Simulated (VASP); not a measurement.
# A VASP study of AlGaAsN (TPSS): structure first, properties next, part 3 of 5

Aim: relax AlGaAsN, then compute properties on the relaxed cell. The cell is invented: it takes the structure of a Materials Project entry for AlGaN2 (space group 156 there), with some of its atoms replaced by other elements, volume scaled by an estimate. It may not be a known or stable phase.

VASP 6.6.1, plane waves and PAW; the level of theory is named at each step.

So far. Step 3 (Full relaxation (TPSS)): It ends with a largest force of 0.006 eV/Å and a pressure of 0.02 GPa. Step 4 (Density, ELF and potential (TPSS)): In this run the pressure is 0.03 GPa, small enough to go on. The relaxed cell has a = 3.533, c = 6.025 Å (conventional setting).

### 5. Band structure (TPSS)

Level of this step: TPSS; plane waves and PAW (As, Ga_d, Al, N); invented cell (VASP).

Levels along the symmetry lines show where the bands peak and cross; KPOINTS_OPT computes them in the converged potential.

The input, INCAR:

```
SYSTEM = AlGaAsN
PREC = Accurate
ENCUT = 520
EDIFF = 1E-06
NELM = 100
ISMEAR = -1
SIGMA = 0.05
LREAL = .FALSE.
ALGO = Normal
METAGGA = TPSS
LASPH = .TRUE.
NBANDS = 27
LORBIT = 11
LWAVE = .FALSE.
LCHARG = .FALSE.
KPAR = 2
```

The input, POSCAR:

```
AlGaAsN
1.0
    3.5327190379      0.0000000000      0.0000000000
   -1.7663595190      3.0594241788      0.0000000000
    0.0000000000      0.0000000000      6.0245879883
As Ga Al N
1 1 1 1
Direct
    0.0000000000      0.0000000000      0.6321345327
    0.6666666700      0.3333333300      0.4440523102
    0.0000000000      0.0000000000      0.0462720779
    0.6666666700      0.3333333300      0.1139410893
```

The input, KPOINTS:

```
Automatic mesh
0
Gamma
7 7 4
0 0 0
```

The input, KPOINTS_OPT:

```
Line mode
16
Line-mode
Reciprocal
  0.00000000   0.00000000   0.00000000 GAMMA
  0.50000000   0.00000000   0.00000000 M

  0.50000000   0.00000000   0.00000000 M
  0.33333333   0.33333333   0.00000000 K

  0.33333333   0.33333333   0.00000000 K
  0.00000000   0.00000000   0.00000000 GAMMA

  0.00000000   0.00000000   0.00000000 GAMMA
  0.00000000   0.00000000   0.50000000 A

  0.00000000   0.00000000   0.50000000 A
  0.50000000   0.00000000   0.50000000 L

  0.50000000   0.00000000   0.50000000 L
  0.33333333   0.33333333   0.50000000 H

  0.33333333   0.33333333   0.50000000 H
  0.00000000   0.00000000   0.50000000 A

  0.50000000   0.00000000   0.50000000 L
  0.50000000   0.00000000   0.00000000 M

  0.33333333   0.33333333   0.00000000 K
  0.33333333   0.33333333   0.50000000 H
```

The projector-augmented-wave data sets are As, Ga_d, Al and N (PBE family, release 64).

On the command line:

```console
$ mpirun -np 2 vasp_std
```

The log of the run:

```text
[... set-up lines as in an earlier step ...]
 entering main loop
       N       E                     dE             d eps       ncg     rms          rms(c)
DAV:   1     0.173233662665E+03    0.17323E+03   -0.11172E+04  1689   0.126E+03
DAV:   2    -0.105232387961E+02   -0.18376E+03   -0.16701E+03  1667   0.382E+02
DAV:   3    -0.393163610636E+02   -0.28793E+02   -0.28016E+02  1992   0.113E+02
DAV:   4    -0.404707050445E+02   -0.11543E+01   -0.11486E+01  1912   0.251E+01
DAV:   5    -0.405043303636E+02   -0.33625E-01   -0.33608E-01  2280   0.450E+00    0.769E+00
DAV:   6    -0.433244676859E+02   -0.28201E+01   -0.92457E+00  1712   0.247E+01    0.402E+00
DAV:   7    -0.430875941688E+02    0.23687E+00   -0.23698E+00  2053   0.103E+01    0.227E+00
DAV:   8    -0.430320167786E+02    0.55577E-01   -0.45905E-01  1905   0.594E+00    0.140E+00
DAV:   9    -0.430463326206E+02   -0.14316E-01   -0.68873E-02  1900   0.205E+00    0.409E-01
DAV:  10    -0.430437952574E+02    0.25374E-02   -0.15608E-02  2175   0.145E+00    0.191E-01
DAV:  11    -0.430445238349E+02   -0.72858E-03   -0.16719E-03  1691   0.307E-01    0.582E-02
DAV:  12    -0.430445553768E+02   -0.31542E-04   -0.13206E-04  2096   0.864E-02    0.285E-02
DAV:  13    -0.430445760466E+02   -0.20670E-04   -0.67561E-05  1685   0.437E-02    0.759E-03
DAV:  14    -0.430445764304E+02   -0.38380E-06   -0.35873E-06  1888   0.116E-02
   1 F= -.43044576E+02 E0= -.43043757E+02  d E =-.163860E-02
 Start KPOINTS_OPT (optional k-point list driver)
k-point batch [1-28\144]
       N       E                     dE             ncg
DAV:   1     0.270151838468E+04   -0.15916E+05     1693
DAV:   2    -0.215897498160E+04   -0.48605E+04     1680
DAV:   3    -0.280446469527E+04   -0.64549E+03     1883
DAV:   4    -0.282302105114E+04   -0.18556E+02     1770
DAV:   5    -0.282336317926E+04   -0.34213E+00     2048
DAV:   6    -0.282337545047E+04   -0.12271E-01     2002
DAV:   7    -0.282337559855E+04   -0.14808E-03     2143
DAV:   8    -0.282337560002E+04   -0.14698E-05     1435
DAV:   9    -0.282337560024E+04   -0.21469E-06     1285
[...]
k-point batch [141-144\144]
       N       E                     dE             ncg
DAV:   1     0.229936165213E+05   -0.37326E+04      249
DAV:   2     0.223172239330E+05   -0.67639E+03      232
DAV:   3     0.222269269333E+05   -0.90297E+02      264
DAV:   4     0.222243599693E+05   -0.25670E+01      237
DAV:   5     0.222243182660E+05   -0.41703E-01      272
DAV:   6     0.222243165364E+05   -0.17296E-02      288
DAV:   7     0.222243165094E+05   -0.26964E-04      277
DAV:   8     0.222243165092E+05   -0.24889E-06      208
```

Elapsed: 2.7 min, on 2 MPI ranks of AMD EPYC 9R45, shared host; peak memory 0.42 GiB; 5.3 min of CPU time.

OUTCAR, selected parts (step 5):

```text
   k-points           NKPTS =     28   k-points in BZ     NKDIM =     28   number of bands    NBANDS=     27

   NELECT =      26.0000    total number of electrons

 E-fermi :   6.4032

 k-point     1 :       0.0000    0.0000    0.0000
  band No.  band energies     occupation
    ...
      8      -1.8668      2.00000
      9       2.4040      2.00000
     10       2.4040      2.00000
     11       4.0922      2.00000
     12       5.1912      2.00000
     13       6.7391      0.00242
     14       6.7391      0.00242
     15       9.8149      0.00000
     16      11.4058      0.00000
     17      11.4059      0.00000
    ...

  Total        0.0038923      0.0038923      0.0162516     -0.0000000     -0.0000000      0.0000000
  in kB        0.0957734      0.0957733      0.3998801     -0.0000000     -0.0000000      0.0000000
  external PRESSURE =       0.1971423 kB  Pullay stress =       0.0000000 kB

 POSITION                                       TOTAL-FORCE (eV/Angst)
 -----------------------------------------------------------------------------------
      0.00000      0.00000      3.80835         0.000000     -0.000000      0.002504
      1.76636      1.01981      2.67523         0.000000      0.000000     -0.004177
      0.00000      0.00000      0.27877         0.000000     -0.000000     -0.005097
      1.76636      1.01981      0.68645        -0.000000      0.000000      0.006771
 -----------------------------------------------------------------------------------
    total drift:                               -0.000032      0.000008      0.013063

  FREE ENERGIE OF THE ION-ELECTRON SYSTEM (eV)
  ---------------------------------------------------
  free  energy   TOTEN  =       -43.0445764304 eV

  energy  without entropy=      -43.0429378263  energy(sigma->0) =      -43.04375713

[... 7 parts as in an earlier step ...]

[... 9 further parts left out ...]
```

Spin-orbit coupling is off here; it would split degenerate levels.

This step gave:

- bands: 27
- pressure: 0.01971 GPa

Electronic bands along the path, in eV, zero at the Fermi level; # counts the bands kept:

| point | #3 | #4 | #5 | #6 | #7 | #8 | #9 | #10 |
| --- | --- | --- | --- | --- | --- | --- | --- | --- |
| Γ | -4.00 | -2.31 | -1.21 | 0.34 | 0.34 | 3.41 | 5.00 | 5.00 |
| 0.53 of the way | -4.45 | -4.02 | -2.72 | -0.88 | 0.74 | 2.60 | 3.81 | 4.88 |
| M | -5.62 | -4.78 | -3.96 | -1.54 | 0.98 | 2.15 | 2.78 | 4.81 |
| 0.47 of the way | -5.66 | -5.22 | -3.99 | -2.92 | 1.60 | 2.26 | 3.83 | 4.33 |
| K | -6.56 | -4.88 | -4.18 | -4.14 | 1.14 | 3.28 | 3.84 | 4.74 |
| 0.47 of the way | -5.10 | -4.19 | -2.94 | -2.05 | 1.37 | 3.07 | 3.97 | 4.02 |
| Γ | -4.00 | -2.31 | -1.21 | 0.34 | 0.34 | 3.41 | 5.00 | 5.00 |
| 0.47 of the way | -3.99 | -3.72 | -0.12 | 0.29 | 0.29 | 3.57 | 4.43 | 5.08 |
| A | -3.97 | -3.97 | 0.24 | 0.24 | 0.73 | 3.23 | 4.20 | 5.30 |
| 0.47 of the way | -4.32 | -4.31 | -3.10 | -0.91 | 1.88 | 2.53 | 3.15 | 4.23 |
| L | -4.68 | -4.16 | -3.32 | -1.84 | 0.39 | 1.72 | 2.42 | 3.86 |
| 0.47 of the way | -5.41 | -4.20 | -3.40 | -2.82 | 0.89 | 2.06 | 3.30 | 4.74 |
| H | -6.26 | -4.85 | -3.77 | -2.67 | 1.64 | 2.27 | 2.46 | 5.01 |
| 0.53 of the way | -4.64 | -4.20 | -3.21 | -1.96 | 2.16 | 2.77 | 3.24 | 4.49 |
| A | -3.97 | -3.97 | 0.24 | 0.24 | 0.73 | 3.23 | 4.20 | 5.30 |
| jump to L | -4.68 | -4.16 | -3.32 | -1.84 | 0.39 | 1.72 | 2.42 | 3.86 |
| 0.53 of the way | -5.09 | -4.73 | -3.47 | -1.68 | 0.50 | 1.98 | 2.96 | 4.43 |
| M | -5.62 | -4.78 | -3.96 | -1.54 | 0.98 | 2.15 | 2.78 | 4.81 |
| jump to K | -6.56 | -4.88 | -4.18 | -4.14 | 1.14 | 3.28 | 3.84 | 4.74 |
| 0.47 of the way | -6.46 | -4.45 | -4.39 | -3.49 | 1.69 | 2.68 | 2.93 | 4.81 |
| H | -6.26 | -4.85 | -3.77 | -2.67 | 1.64 | 2.27 | 2.46 | 5.01 |

Of the projections kept (As, Ga, Al, N), the largest for each band there; the rest of the weight can lie on other orbitals:

| point | #3 | #4 | #5 | #6 | #7 | #8 | #9 | #10 |
| --- | --- | --- | --- | --- | --- | --- | --- | --- |
| Γ | N 0.89 | N 0.52 | N 0.43 | As 0.72 | As 0.72 | Ga 0.49 | Ga 0.68 | Ga 0.68 |
| M | N 0.38 | N 0.78 | As 0.41 | As 0.59 | Al 0.48 | N 0.38 | Ga 0.44 | N 0.64 |
| K | N 0.52 | N 0.60 | As 0.61 | As 0.44 | Ga 0.61 | N 0.61 | Ga 0.43 | N 0.75 |
| Γ | N 0.89 | N 0.52 | N 0.43 | As 0.72 | As 0.72 | Ga 0.49 | Ga 0.68 | Ga 0.68 |
| A | N 0.90 | N 0.90 | As 0.72 | As 0.72 | Al 0.48 | N 0.54 | As 0.53 | Ga 0.68 |
| L | N 0.82 | N 0.59 | As 0.52 | As 0.63 | Ga 0.36 | Ga 0.38 | Ga 0.51 | Al 0.37 |

There is no gap at this level.

### 6. Density of states (TPSS)

A density of states needs more k-points than a total energy; ISMEAR = -5 takes tetrahedra, and LORBIT projects the states on the PAW spheres. The mesh is finer than in the run before.

Edit INCAR of step 5 so:

```diff
@@ -5,3 +5,3 @@
 NELM = 100
-ISMEAR = -1
+ISMEAR = -5
 SIGMA = 0.05
@@ -16 +16,2 @@
 KPAR = 2
+NEDOS = 2001
```

POSCAR is that of step 5.

The input, KPOINTS:

```
Automatic mesh
0
Gamma
11 11 6
0 0 0
```

On the command line:

```console
$ mpirun -np 2 vasp_std
```

The log of the run:

```text
[... set-up lines as in an earlier step ...]
 entering main loop
       N       E                     dE             d eps       ncg     rms          rms(c)
DAV:   1     0.173505036753E+03    0.17351E+03   -0.11155E+04  5012   0.127E+03
DAV:   2    -0.104713212538E+02   -0.18398E+03   -0.16700E+03  4931   0.382E+02
DAV:   3    -0.393021501382E+02   -0.28831E+02   -0.28064E+02  6010   0.113E+02
DAV:   4    -0.404748294665E+02   -0.11727E+01   -0.11678E+01  5816   0.254E+01
DAV:   5    -0.405064943161E+02   -0.31665E-01   -0.31651E-01  6592   0.438E+00    0.770E+00
DAV:   6    -0.433237339861E+02   -0.28172E+01   -0.93003E+00  5210   0.247E+01    0.401E+00
DAV:   7    -0.430607409391E+02    0.26299E+00   -0.20975E+00  5805   0.954E+00    0.214E+00
DAV:   8    -0.430315805145E+02    0.29160E-01   -0.48010E-01  5999   0.574E+00    0.137E+00
DAV:   9    -0.430419868478E+02   -0.10406E-01   -0.71121E-02  5932   0.227E+00    0.495E-01
DAV:  10    -0.430395859289E+02    0.24009E-02   -0.13867E-02  6086   0.131E+00    0.167E-01
DAV:  11    -0.430402303703E+02   -0.64444E-03   -0.19566E-03  5182   0.288E-01    0.465E-02
DAV:  12    -0.430402736098E+02   -0.43240E-04   -0.91362E-05  5654   0.556E-02    0.298E-02
DAV:  13    -0.430402880410E+02   -0.14431E-04   -0.58636E-05  4948   0.532E-02    0.721E-03
DAV:  14    -0.430402893748E+02   -0.13338E-05   -0.33292E-06  5779   0.181E-02    0.215E-03
DAV:  15    -0.430402902019E+02   -0.82712E-06   -0.11650E-06  4750   0.615E-03
   1 F= -.43040290E+02 E0= -.43040290E+02  d E =0.000000E+00
 -----------------------------------------------------------------------------
|                                                                             |
|           W    W    AA    RRRRR   N    N  II  N    N   GGGG   !!!           |
|           W    W   A  A   R    R  NN   N  II  NN   N  G    G  !!!           |
|           W    W  A    A  R    R  N N  N  II  N N  N  G       !!!           |
|           W WW W  AAAAAA  RRRRR   N  N N  II  N  N N  G  GGG   !            |
|           WW  WW  A    A  R   R   N   NN  II  N   NN  G    G                |
|           W    W  A    A  R    R  N    N  II  N    N   GGGG   !!!           |
|                                                                             |
|     Tetrahedron method does not include variations of the Fermi             |
|     occupations, so forces and stress will be inaccurate. We suggest        |
|     using a different smearing scheme ISMEAR = 1 or 2 for metals in         |
|     relaxations.                                                            |
|                                                                             |
 -----------------------------------------------------------------------------
```

Wall time 2.4 min (2 MPI ranks); peak memory 0.57 GiB; 4.7 min of CPU time.

Parts of OUTCAR (step 6):

```text
   k-points           NKPTS =     84   k-points in BZ     NKDIM =     84   number of bands    NBANDS=     27

   NELECT =      26.0000    total number of electrons

 E-fermi :   6.4884

 k-point     1 :       0.0000    0.0000    0.0000
  band No.  band energies     occupation
    ...
      9       2.3806      2.00000
     10       2.3806      2.00000
     11       4.0878      2.00000
     12       5.1788      2.00000
     13       6.7588      0.86082
     14       6.7588      0.00000
     15       9.8249      0.00000
     16      11.4122      0.00000
     17      11.4122      0.00000
     18      11.7523      0.00000
    ...

  Total        0.0417098      0.0417098     -0.0977646     -0.0000000     -0.0000000      0.0000000
  in kB        1.0262952      1.0262950     -2.4055582     -0.0000000     -0.0000000      0.0000000
  external PRESSURE =      -0.1176560 kB  Pullay stress =       0.0000000 kB

 POSITION                                       TOTAL-FORCE (eV/Angst)
 -----------------------------------------------------------------------------------
      0.00000      0.00000      3.80835         0.000000      0.000000     -0.008189
      1.76636      1.01981      2.67523        -0.000000      0.000000      0.034223
      0.00000      0.00000      0.27877         0.000000      0.000000     -0.045406
      1.76636      1.01981      0.68645        -0.000000      0.000000      0.019371
 -----------------------------------------------------------------------------------
    total drift:                               -0.000032      0.000008      0.011623

  FREE ENERGIE OF THE ION-ELECTRON SYSTEM (eV)
  ---------------------------------------------------
  free  energy   TOTEN  =       -43.0402902019 eV

  energy  without entropy=      -43.0402902019  energy(sigma->0) =      -43.04029020

[... 6 parts as in an earlier step ...]

[... 10 further parts left out ...]
```

With tetrahedra the forces and stress of a metal are not exact derivatives of the energy.

Numbers from this step:

* SCF cycles: 15
* irreducible k-points: 84
* Fermi energy: 6.488 eV
* pressure: -0.01177 GPa
* DOS at the Fermi level: 0.4236 states/eV/cell

The density of states has structure finer than the step of the table below, so its rows give means over 1 eV, whole bins alone (the curve runs from -12.0 to 5.73 eV). Peaks (eV: height): total -7.5: 4.00, -4.5: 3.18, 4.3: 3.76, 5.5: 3.78; N p -7.5: 0.599, -4.9: 1.03, -4.5: 1.03, -3.4: 0.491; As p -7.5: 0.324, -3.4: 0.691, -3.0: 0.515, -1.9: 0.348; Ga p -4.5: 0.229, -3.4: 0.267, 4.3: 0.238, 5.5: 0.698; Al p -4.9: 0.139, 2.3: 0.115, 4.3: 0.150, 5.5: 0.206.

States under -12.0 eV and over 5.7 eV are left out. Table of density of states by energy, zero at the Fermi level; means over each step; 7 of 8 lines; values in states/eV/cell:

| energy (eV) | total | N p | As p | Ga p | Al p | Ga s | Al s |
| --- | --- | --- | --- | --- | --- | --- | --- |
| -11 | 0.446 | 0.00195 | 0.00160 | 0.0214 | 0.00173 | 0.0121 | 0.00428 |
| -10 | 0 | 0 | 0 | 0 | 0 | 0 | 0 |
| -9 | 0 | 0 | 0 | 0 | 0 | 0 | 0 |
| -8 | 1.22 | 0.179 | 0.0992 | 0.0253 | 0.0132 | 0.195 | 0.0961 |
| -7 | 1.90 | 0.310 | 0.141 | 0.0353 | 0.0287 | 0.281 | 0.118 |
| -6 | 1.31 | 0.365 | 0.0540 | 0.0557 | 0.0470 | 0.0630 | 0.0473 |
| -5 | 2.35 | 0.744 | 0.173 | 0.152 | 0.0952 | 0.0280 | 0.0288 |
| -4 | 1.84 | 0.470 | 0.254 | 0.147 | 0.0547 | 0.0382 | 0.00785 |
| -3 | 1.76 | 0.277 | 0.416 | 0.171 | 0.0331 | 0.0216 | 0.00542 |
| -2 | 0.933 | 0.0484 | 0.302 | 0.138 | 0.00472 | 0.0134 | 0.00113 |
| -1 | 0.535 | 0.0145 | 0.194 | 0.0766 | 0.00164 | 0.00634 | 0.00376 |
| 0 | 0.394 | 0.0254 | 0.0915 | 0.0307 | 0.00690 | 0.00520 | 0.0200 |
| 1 | 1.53 | 0.122 | 0.0519 | 0.0581 | 0.0708 | 0.0626 | 0.0875 |
| 2 | 1.25 | 0.123 | 0.0450 | 0.0558 | 0.0605 | 0.0631 | 0.0468 |
| 3 | 2.07 | 0.229 | 0.0974 | 0.0921 | 0.0741 | 0.187 | 0.100 |
| 4 | 2.18 | 0.202 | 0.149 | 0.122 | 0.0936 | 0.138 | 0.0789 |
| 5 | 1.80 | 0.118 | 0.104 | 0.232 | 0.0926 | 0.0309 | 0.0584 |

The finer mesh and the other smearing move the Fermi level by +0.09 eV from the 7×7×4 run, one measure of the sampling error in the zero of the bands above. Of the states within 0.3 eV of the Fermi level, the largest shares in the PAW spheres are As p 28 %, Ga p 9 % and N p 7 %. The rest lies in smaller channels or between the spheres.

(Continued in part 4 of 5.)

[Lines on the potential files, build, host, timing and source positions are cut from VASP's logs without a mark.]

[Logs are printed without paths, hosts, clocks, repeated set-up lines and the standing remarks that a program may print on its own settings, such as how far it seeks lower states.]

[Hosts, paths, dates, database ids (printed as entryN), source tags and the programs' standing remarks are cut or masked in the printed files.]

[A measured line is paired with the nearest computed mode of its activity, which favours agreement.]

[In band tables of VASP the shares of atoms and orbitals are scaled to a sum of 1 inside the atoms' spheres.]
